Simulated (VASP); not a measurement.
Computed with LDA (Ceperley-Alder, Perdew-Zunger), VASP's LDA PAW potentials (set 64) (plane waves; VASP 6.6.1).

VASP input:

### INCAR
```
SYSTEM=Sr
PREC=Accurate; ENCUT=520; LREAL=.FALSE.
LASPH=.TRUE.
EDIFF=1E-6; NELM=100; ALGO=Normal
LMAXMIX=4
ISMEAR=0; SIGMA=0.05
IBRION=2; NSW=60; ISIF=3
EDIFFG=-0.01
LWAVE=.FALSE.; LCHARG=.FALSE.
```

### KPOINTS
```
Automatic mesh
0
G
  7 7 7
0 0 0
```

POSCAR:
```
Sr
1.0
  0.0000000000   2.9017881030   2.9017881030
  2.9017881030   0.0000000000   2.9017881030
  2.9017881030   2.9017881030   0.0000000000
Sr
1
direct
  0.0000000000   0.0000000000   0.0000000000
```

POTCAR, in this order: Sr_sv (LDA.64 set). Program: vasp_std.

The run wrote:

OUTCAR:
```
 ion  position               nearest neighbor table
   1  0.000  0.000  0.000-
  LATTYP: Found a face centered cubic cell.
 ALAT       =     5.8035762060
 Subroutine PRICEL returns:
 Original cell was already a primitive cell.
 Subroutine GETGRP returns: Found 48 space group operations
The static configuration has the point symmetry O_h .
The dynamic configuration has the point symmetry O_h .
 Subroutine INISYM returns: Found 48 space group operations
 Subroutine IBZKPT returns following result:
 Found     20 irreducible k-points:

 Following reciprocal coordinates:
            Coordinates               Weight
  0.000000  0.000000  0.000000      1.000000
  0.142857  0.000000  0.000000      8.000000
  0.285714  0.000000  0.000000      8.000000
  0.428571  0.000000  0.000000      8.000000
  0.142857  0.142857  0.000000      6.000000
  0.285714  0.142857  0.000000     24.000000
  0.428571  0.142857  0.000000     24.000000
 -0.428571  0.142857  0.000000     24.000000
 -0.285714  0.142857  0.000000     24.000000
 -0.142857  0.142857  0.000000     12.000000
  0.285714  0.285714  0.000000      6.000000
  0.428571  0.285714  0.000000     24.000000
 -0.428571  0.285714  0.000000     24.000000
 -0.285714  0.285714  0.000000     12.000000
  0.428571  0.428571  0.000000      6.000000
 -0.428571  0.428571  0.000000     12.000000
  0.428571  0.285714  0.142857     24.000000
 -0.428571  0.285714  0.142857     48.000000
 -0.428571  0.428571  0.142857     24.000000
 -0.285714  0.428571  0.142857     24.000000
   k-points           NKPTS =     20   k-points in BZ     NKDIM =     20   number of bands    NBANDS=      9
   number of dos      NEDOS =    301   number of ions     NIONS =      1
   total plane-waves  NPLWV =  32768
   dimension x,y,z NGX =    32 NGY =   32 NGZ =   32
   dimension x,y,z NGXF=    64 NGYF=   64 NGZF=   64
   ions per type =               1
   PREC   = accura    normal or accurate (medium, high low for compatibility)
   ISTART =      0    job   : 0-new  1-cont  2-samecut
   ICHARG =      2    charge: 1-file 2-atom 10-const
   ISPIN  =      1    spin polarized calculation?
   LNONCOLLINEAR =      F non collinear calculations
   LSORBIT =      F    spin-orbit coupling
   INIWAV =      1    electr: 0-lowe 1-rand  2-diag
   ENCUT  =  520.0 eV  38.22 Ry    6.18 a.u.   7.63  7.63  7.63*2*pi/ulx,y,z
   NELM   =    100;   NELMIN=  2; NELMDL= -5     # of ELM steps
   EDIFF  = 0.1E-05   stopping-criterion for ELM
   LREAL  =      F    real-space projection
   NLSPLINE    = F    spline interpolate recip. space projectors
   LMAXMIX     =    4 max onsite mixed and CHGCAR
   VOSKOWN=      0    Vosko Wilk Nusair interpolation
   EDIFFG = -.1E-01   stopping-criterion for IOM
   NSW    =     60    number of steps for IOM
   NBLOCK =      1;   KBLOCK =     60    inner block; outer block
   IBRION =      2    ionic relax: 0-MD 1-quasi-New 2-CG
   NFREE  =      1    steps in history (QN), initial steepest desc. (CG)
   ISIF   =      3    stress and relaxation
   ISYM   =      2    0-nonsym 1-usesym 2-fastsym
   TEIN   =    0.0    initial temperature
   TEBEG  =    0.0;   TEEND  =   0.0 temperature during run
   SMASS  =  -3.00    Nose mass-parameter (am)
   PSTRESS=    0.0 pullay stress
   NELECT =      10.0000    total number of electrons
   EFERMI =   0.00;   METHOD = LEGACY
   ISMEAR =     0;   SIGMA  =   0.05  broadening in eV -4-tet -1-fermi 0-gaus
   IALGO  =     38    algorithm
   LDIAG  =      T    sub-space diagonalisation (order eigenvalues)
   IMIX   =      4    mixing-type and parameters
     AMIX     =   0.40;   BMIX     =  1.00
     AMIX_MAG =   1.60;   BMIX_MAG =  1.00
     AMIN     =   0.10
...
```

**OSZICAR**
```
       N       E                     dE             d eps       ncg     rms          rms(c)
DAV:   1     0.349789763278E+02    0.34979E+02   -0.50719E+03   360   0.969E+02
DAV:   2    -0.473715609579E+00   -0.35453E+02   -0.34895E+02   384   0.169E+02
DAV:   3    -0.186641882247E+01   -0.13927E+01   -0.13852E+01   521   0.261E+01
DAV:   4    -0.190721015735E+01   -0.40791E-01   -0.40776E-01   500   0.429E+00
DAV:   5    -0.190826531491E+01   -0.10552E-02   -0.10550E-02   558   0.454E-01    0.118E+01
DAV:   6    -0.190343742721E+01    0.48279E-02   -0.55163E-03   408   0.108E+00    0.673E+00
DAV:   7    -0.190015167165E+01    0.32858E-02   -0.10285E-02   459   0.138E+00    0.255E-01
DAV:   8    -0.190014863877E+01    0.30329E-05   -0.16280E-03   543   0.247E-01    0.904E-02
DAV:   9    -0.190016410038E+01   -0.15462E-04   -0.21515E-05   519   0.456E-02    0.333E-02
DAV:  10    -0.190016825200E+01   -0.41516E-05   -0.82308E-06   468   0.352E-02    0.156E-02
DAV:  11    -0.190016859422E+01   -0.34221E-06   -0.37973E-07   215   0.803E-03
   1 F= -.19001686E+01 E0= -.18994406E+01  d E =-.190017E+01
       N       E                     dE             d eps       ncg     rms          rms(c)
DAV:   1    -0.190415433227E+01   -0.39861E-02   -0.96826E-02   396   0.273E+00    0.502E-01
DAV:   2    -0.190122079056E+01    0.29335E-02   -0.85547E-03   408   0.954E-01    0.194E-01
DAV:   3    -0.190026417171E+01    0.95662E-03   -0.35633E-03   558   0.401E-01    0.147E-01
DAV:   4    -0.190036343251E+01   -0.99261E-04   -0.13360E-04   628   0.797E-02    0.731E-02
DAV:   5    -0.190043318484E+01   -0.69752E-04   -0.30704E-04   500   0.104E-01    0.130E-02
DAV:   6    -0.190043249335E+01    0.69149E-06   -0.22701E-06   352   0.148E-02
   2 F= -.19004325E+01 E0= -.18997674E+01  d E =-.263899E-03
       N       E                     dE             d eps       ncg     rms          rms(c)
DAV:   1    -0.190075730610E+01   -0.32412E-03   -0.76170E-03   404   0.761E-01    0.145E-01
DAV:   2    -0.190052554318E+01    0.23176E-03   -0.66969E-04   404   0.266E-01    0.551E-02
DAV:   3    -0.190045063889E+01    0.74904E-04   -0.27585E-04   546   0.111E-01    0.420E-02
DAV:   4    -0.190045804721E+01   -0.74083E-05   -0.11239E-05   611   0.229E-02    0.214E-02
DAV:   5    -0.190046334896E+01   -0.53018E-05   -0.23789E-05   513   0.291E-02    0.350E-03
DAV:   6    -0.190046327800E+01    0.70960E-07   -0.15333E-07   197   0.409E-03
   3 F= -.19004633E+01 E0= -.18998161E+01  d E =-.294684E-03
```

### OUTCAR
```
------------------------ aborting loop because EDIFF is reached ----------------------------------------
  FORCE on cell =-STRESS in cart. coord.  units (eV):
  Direction    XX          YY          ZZ          XY          YZ          ZX
  --------------------------------------------------------------------------------------
  Total       -0.0095810     -0.0095810     -0.0095810      0.0000000     -0.0000000     -0.0000000
  in kB       -0.3171149     -0.3171149     -0.3171149      0.0000000     -0.0000000     -0.0000000
  external PRESSURE =      -0.3171149 kB  Pullay stress =       0.0000000 kB
  volume of cell :       48.41
      direct lattice vectors                 reciprocal lattice vectors
    -0.000000000  2.892625418  2.892625418    -0.172853352  0.172853352  0.172853352
     2.892625418  0.000000000  2.892625418     0.172853352 -0.172853352  0.172853352
     2.892625418  2.892625418  0.000000000     0.172853352  0.172853352 -0.172853352
 POSITION                                       TOTAL-FORCE (eV/Angst)
 -----------------------------------------------------------------------------------
      0.00000      0.00000      0.00000        -0.000000      0.000000     -0.000000
 -----------------------------------------------------------------------------------
    total drift:                                0.000000      0.000000      0.000000
  FREE ENERGIE OF THE ION-ELECTRON SYSTEM (eV)
  ---------------------------------------------------
  free  energy   TOTEN  =        -1.9004632780 eV

  energy  without entropy=       -1.8991689625  energy(sigma->0) =       -1.89981612

 reached required accuracy - stopping structural energy minimisation
```
(Selected blocks of OUTCAR.)

### CONTCAR
```
Sr
   1.00000000000000
    -0.0000000000000000    2.8926254182734845    2.8926254182734845
     2.8926254182734845    0.0000000000000000    2.8926254182734845
     2.8926254182734845    2.8926254182734845    0.0000000000000000
  Sr
     1
Direct
     0.0000000000000000    0.0000000000000000    0.0000000000000000
```

OUTCAR:
```
 val. band max:        1.8617916892   @ k =  -0.2857   0.4286   0.1429

 cond. band min:       1.9673922149   @ k =  -0.4286   0.2857   0.0000


 Fermi energy:         1.9145919491

 k-point     1 :       0.0000    0.0000    0.0000
  band No.  band energies     occupation
      1     -34.3503      2.00000
      2     -16.3015      2.00000
      3     -16.3015      2.00000
      4     -16.3015      2.00000
      5      -1.9761      2.00000
      6       4.2465      0.00000
      7       4.2465      0.00000
      8       4.2465      0.00000
      9       5.9199      0.00000

 k-point     2 :       0.1429    0.0000    0.0000
  band No.  band energies     occupation
      1     -34.3454      2.00000
      2     -16.3629      2.00000
      3     -16.3094      2.00000
      4     -16.3094      2.00000
      5      -1.6074      2.00000
      6       3.7622      0.00000
      7       4.3971      0.00000
      8       4.3971      0.00000
      9       5.7415      0.00000

 k-point     3 :       0.2857    0.0000    0.0000
  band No.  band energies     occupation
      1     -34.3343      2.00000
      2     -16.4971      2.00000
      3     -16.3272      2.00000
      4     -16.3272      2.00000
      5      -0.6404      2.00000
      6       2.9382      0.00000
      7       4.3692      0.00000
      8       4.3692      0.00000
      9       6.0306      0.00000

 k-point     4 :       0.4286    0.0000    0.0000
  band No.  band energies     occupation
      1     -34.3254      2.00000
      2     -16.6012      2.00000
      3     -16.3414      2.00000
      4     -16.3414      2.00000
      5       0.4214      2.00000
      6       2.3143      0.00000
      7       4.1176      0.00000
      8       4.1176      0.00000
      9       6.9290      0.00000

 k-point     5 :       0.1429    0.1429    0.0000
  band No.  band energies     occupation
      1     -34.3438      2.00000
      2     -16.3612      2.00000
      3     -16.3229      2.00000
...
```

The compound is Sr in the fcc structure. This run relaxes it. Symmetry was kept, so distortions that lower it aren't found. The start is the result of an earlier pass. The gap of about 0.1 eV between the printed band edges comes from the coarse 7×7×7 mesh: fcc Sr is a metal.
